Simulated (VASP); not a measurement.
Computed results, one entry a study.

```cif
data_mgse
_symmetry_space_group_name_H-M 'P 1'
_symmetry_Int_Tables_number 1
_cell_length_a 3.8608
_cell_length_b 3.8608
_cell_length_c 37.1100
_cell_angle_alpha 90.000
_cell_angle_beta 90.000
_cell_angle_gamma 90.000
_cell_volume 553.15
loop_
_atom_site_label
_atom_site_type_symbol
_atom_site_fract_x
_atom_site_fract_y
_atom_site_fract_z
_atom_site_occupancy
Mg1 Mg 0.50000 0.50000 0.24389 1
Mg2 Mg 0.00000 0.00000 0.31104 1
Mg3 Mg 0.50000 0.50000 0.38934 1
Mg4 Mg 0.00000 0.00000 0.46212 1
Mg5 Mg 0.50000 0.50000 0.53788 1
Mg6 Mg 0.00000 0.00000 0.61066 1
Mg7 Mg 0.50000 0.50000 0.68896 1
Mg8 Mg 0.00000 0.00000 0.75611 1
Se9 Se 0.00000 0.00000 0.23654 1
Se10 Se 0.50000 0.50000 0.31483 1
Se11 Se 0.00000 0.00000 0.38773 1
Se12 Se 0.50000 0.50000 0.46309 1
Se13 Se 0.00000 0.00000 0.53691 1
Se14 Se 0.50000 0.50000 0.61227 1
Se15 Se 0.00000 0.00000 0.68517 1
Se16 Se 0.50000 0.50000 0.76346 1
_calc_subject 'MgSe (001), 8 units: relaxation and electronic structure'
_calc_method 'PBE; plane waves and PAW (Mg, Se) (and 1 further level or step)'
_calc_program 'VASP 6.6.1'
_calc_settings_of_one_run 'PAW datasets (Mg, Se), PAW release PBE 64, 8×8×1 k-mesh, ENCUT 300 eV, ISMEAR 0, SIGMA 0.05 eV'
_calc_notes 'Values taken over the cell’s volume include its vacuum. Semilocal band edges put the ionisation potential too low and the gap too small. The cell in the plane was kept as given and was not relaxed here.'
_calc_ionisation_potential_of_the_slab '5.26 eV'
_calc_polarisability_per_area_of_the_slab_or_monolayer '1.54 Å'
```

Measured cost of this study's runs, whether or not they are used above (VASP, PBE, MgSe, 16 atoms, k-mesh 8×8×1, cutoff 300 eV), all on 4 MPI ranks of Intel Xeon 6975P-C (Granite Rapids), shared host:

| run | runs | wall time |
| --- | --- | --- |
| relaxation of atoms | 1 | 2 min |
| SCF and DOS | 1 | 23 s |
| SCF | 2 | 19 to 23 s each |

[Lines on the potential files, build, host, timing and source positions are cut from VASP's logs without a mark.]

[Logs are printed without paths, hosts, clocks, repeated set-up lines and the standing remarks that a program may print on its own settings, such as how far it seeks lower states.]

[Hosts, paths, dates, database ids (printed as entryN), source tags and the programs' standing remarks are cut or masked in the printed files.]

[In band tables of VASP the shares of atoms and orbitals are scaled to a sum of 1 inside the atoms' spheres.]

[Runs that stopped without an error message from VASP are left out.]
